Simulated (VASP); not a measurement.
Level of theory: PBE GGA, VASP's PBE PAW potentials (set 64) (plane waves; VASP 6.6.1).

A VASP calculation is set up with these files.

### INCAR
```
ALGO=Normal
EDIFF=1E-6
ENCUT=500
GGA=PE
ISMEAR=0
ISPIN=2
LASPH=.True.
LCHARG=.False.
LMAXMIX=4
LORBIT=10
LREAL=.False.
LWAVE=.True.
MAGMOM=2*1.1 4*-0.1
NELM=100
PREC=Accurate
SIGMA=0.05
SYSTEM=VO2
```

**POSCAR**
```
VO2
1
    4.5865367230     0.0000000000     0.0000000000
    0.0000000000     4.5865367230     0.0000000000
    0.0000000000     0.0000000000     2.8443608657
V O
2 4
Direct
  0.0000000000   0.0000000000   0.0000000000
  0.5000000000   0.5000000000   0.5000000000
  0.3000197177   0.3000197177   0.0000000000
  0.8000197177   0.1999802823   0.5000000000
  0.1999802823   0.8000197177   0.5000000000
  0.6999802823   0.6999802823   0.0000000000
```

File KPOINTS:
```
Regular mesh
0
G
  4 4 6
0 0 0
```

POTCAR, in this order: V_sv O (PBE.64 set). Program: vasp_std.

Output of the run:

### OUTCAR
```
 ion  position               nearest neighbor table
   1  0.000  0.000  0.000-   4 1.92   5 1.92   4 1.92   5 1.92   3 1.95   6 1.95
   2  0.500  0.500  0.500-   3 1.92   6 1.92   3 1.92   6 1.92   5 1.95   4 1.95
   3  0.300  0.300  0.000-   2 1.92   2 1.92   1 1.95
   4  0.800  0.200  0.500-   1 1.92   1 1.92   2 1.95
   5  0.200  0.800  0.500-   1 1.92   1 1.92   2 1.95
   6  0.700  0.700  0.000-   2 1.92   2 1.92   1 1.95
  LATTYP: Found a simple tetragonal cell.
 ALAT       =     4.5865367230
 C/A-ratio  =     0.6201543861
 Subroutine PRICEL returns:
 Original cell was already a primitive cell.
 Subroutine GETGRP returns: Found 16 space group operations
The static configuration has the point symmetry D_2h.
 The point group associated with its full space group is D_4h.
The dynamic configuration has the point symmetry D_2h.
The overall configuration has the point symmetry D_2h.
 Subroutine INISYM returns: Found 16 space group operations
 Subroutine IBZKPT returns following result:
 Found     24 irreducible k-points:

 Following reciprocal coordinates:
            Coordinates               Weight
  0.000000  0.000000  0.000000      1.000000
  0.250000  0.000000  0.000000      4.000000
  0.500000  0.000000  0.000000      2.000000
  0.250000  0.250000  0.000000      4.000000
  0.500000  0.250000  0.000000      4.000000
  0.500000  0.500000  0.000000      1.000000
  0.000000  0.000000  0.166667      2.000000
  0.250000  0.000000  0.166667      8.000000
  0.500000  0.000000  0.166667      4.000000
  0.250000  0.250000  0.166667      8.000000
  0.500000  0.250000  0.166667      8.000000
  0.500000  0.500000  0.166667      2.000000
  0.000000  0.000000  0.333333      2.000000
  0.250000  0.000000  0.333333      8.000000
  0.500000  0.000000  0.333333      4.000000
  0.250000  0.250000  0.333333      8.000000
  0.500000  0.250000  0.333333      8.000000
...
```

OSZICAR:
```
       N       E                     dE             d eps       ncg     rms          rms(c)
DAV:   1     0.635060505131E+03    0.63506E+03   -0.27272E+04  3008   0.170E+03
DAV:   2     0.139433869925E+01   -0.63367E+03   -0.60702E+03  3280   0.523E+02
DAV:   3    -0.672992209256E+02   -0.68694E+02   -0.67828E+02  3824   0.164E+02
DAV:   4    -0.688252676131E+02   -0.15260E+01   -0.14990E+01  3369   0.246E+01
DAV:   5    -0.688449688317E+02   -0.19701E-01   -0.19697E-01  3469   0.302E+00    0.472E+01
DAV:   6    -0.563309546840E+02    0.12514E+02   -0.13415E+02  3307   0.895E+01    0.258E+01
DAV:   7    -0.544865081301E+02    0.18444E+01   -0.76694E+01  3684   0.742E+01    0.214E+01
DAV:   8    -0.520073532251E+02    0.24792E+01   -0.73358E+00  3258   0.241E+01    0.458E+00
DAV:   9    -0.519681967772E+02    0.39156E-01   -0.98625E-01  3850   0.684E+00    0.167E+00
DAV:  10    -0.519621327848E+02    0.60640E-02   -0.77713E-02  3520   0.251E+00    0.105E+00
DAV:  11    -0.519591183441E+02    0.30144E-02   -0.10572E-02  3483   0.861E-01    0.453E-01
DAV:  12    -0.519607831746E+02   -0.16648E-02   -0.11810E-02  3559   0.577E-01    0.216E-01
DAV:  13    -0.519607440960E+02    0.39079E-04   -0.70893E-04  3733   0.271E-01    0.107E-01
DAV:  14    -0.519607019932E+02    0.42103E-04   -0.16837E-04  3555   0.140E-01    0.521E-02
DAV:  15    -0.519607146909E+02   -0.12698E-04   -0.45560E-05  3871   0.525E-02    0.254E-02
DAV:  16    -0.519607130400E+02    0.16508E-05   -0.12830E-05  3647   0.356E-02    0.723E-03
DAV:  17    -0.519607128590E+02    0.18104E-06   -0.15009E-06  2228   0.119E-02
   1 F= -.51960713E+02 E0= -.51959079E+02  d E =-.326869E-02  mag=     2.0000
```

OUTCAR:
```
------------------------ aborting loop because EDIFF is reached ----------------------------------------
  FORCE on cell =-STRESS in cart. coord.  units (eV):
  Direction    XX          YY          ZZ          XY          YZ          ZX
  --------------------------------------------------------------------------------------
  Total       -0.0063079     -0.0063079     -0.1420982     -0.0000000      0.0000000      0.0000000
  in kB       -0.1689034     -0.1689034     -3.8049132     -0.0000000      0.0000000      0.0000000
  external PRESSURE =      -1.3809067 kB  Pullay stress =       0.0000000 kB
  volume of cell :       59.83
      direct lattice vectors                 reciprocal lattice vectors
     4.586536723  0.000000000  0.000000000     0.218029433  0.000000000  0.000000000
     0.000000000  4.586536723  0.000000000     0.000000000  0.218029433  0.000000000
     0.000000000  0.000000000  2.844360866     0.000000000  0.000000000  0.351572830
  FREE ENERGIE OF THE ION-ELECTRON SYSTEM (eV)
  ---------------------------------------------------
  free  energy   TOTEN  =       -51.9607128590 eV

  energy  without entropy=      -51.9574441670  energy(sigma->0) =      -51.95907851

 total charge

# of ion       s       p       d       tot
------------------------------------------
    1        2.280   6.331   2.897  11.508
    2        2.280   6.331   2.897  11.508
    3        1.574   3.471   0.000   5.045
    4        1.574   3.471   0.000   5.045
    5        1.574   3.471   0.000   5.045
    6        1.574   3.471   0.000   5.045
--------------------------------------------------
tot         10.855  26.547   5.795  43.197

 magnetization (x)

# of ion       s       p       d       tot
------------------------------------------
    1        0.013   0.012   1.026   1.051
    2        0.013   0.012   1.026   1.051
    3       -0.002  -0.052   0.000  -0.054
    4       -0.002  -0.052   0.000  -0.054
    5       -0.002  -0.052   0.000  -0.054
    6       -0.002  -0.052   0.000  -0.054
--------------------------------------------------
tot          0.018  -0.185   2.052   1.885
```
(Selected blocks of OUTCAR.)

**OUTCAR**
```
 val. band max:        6.1111415759   @ k =   0.5000   0.2500   0.0000

 cond. band min:       6.1520568941   @ k =   0.0000   0.0000   0.3333


 Fermi energy:         6.1255192164

 spin component 1

 k-point     1 :       0.0000    0.0000    0.0000
  band No.  band energies     occupation
      1     -59.9597      1.00000
      2     -59.9512      1.00000
      3     -33.7839      1.00000
      4     -33.7839      1.00000
      5     -33.7111      1.00000
      6     -33.7031      1.00000
      7     -33.7031      1.00000
      8     -33.6936      1.00000
      9     -13.8152      1.00000
     10     -12.3892      1.00000
     11     -11.9184      1.00000
     12     -11.9184      1.00000
     13      -1.5621      1.00000
     14      -0.9472      1.00000
     15      -0.5322      1.00000
     16       0.8203      1.00000
     17       0.8203      1.00000
     18       1.7744      1.00000
     19       1.7744      1.00000
     20       2.7605      1.00000
     21       4.1070      1.00000
     22       4.2373      1.00000
     23       4.2373      1.00000
     24       4.6403      1.00000
     25       5.1176      1.00000
     26       5.3531      1.00000
     27       5.7870      1.00000
     28       5.7870      1.00000
     29       5.9073      1.00000
     30       7.8987      0.00000
     31       8.0124      0.00000

 k-point     2 :       0.2500    0.0000    0.0000
  band No.  band energies     occupation
      1     -59.9584      1.00000
      2     -59.9524      1.00000
      3     -33.7728      1.00000
      4     -33.7722      1.00000
      5     -33.7154      1.00000
      6     -33.7148      1.00000
      7     -33.7086      1.00000
      8     -33.6961      1.00000
      9     -13.6009      1.00000
     10     -12.5162      1.00000
     11     -12.0481      1.00000
     12     -11.9624      1.00000
     13      -1.1807      1.00000
     14      -0.7495      1.00000
     15      -0.1054      1.00000
...
```

The structure was generated: VO2 was put into the rutile type (P4_2/mnm), which need not be its known phase. It was relaxed first. The k-mesh is coarse (spacing up to 0.37 per Å, 2π included), so the numbers may not be converged in it.
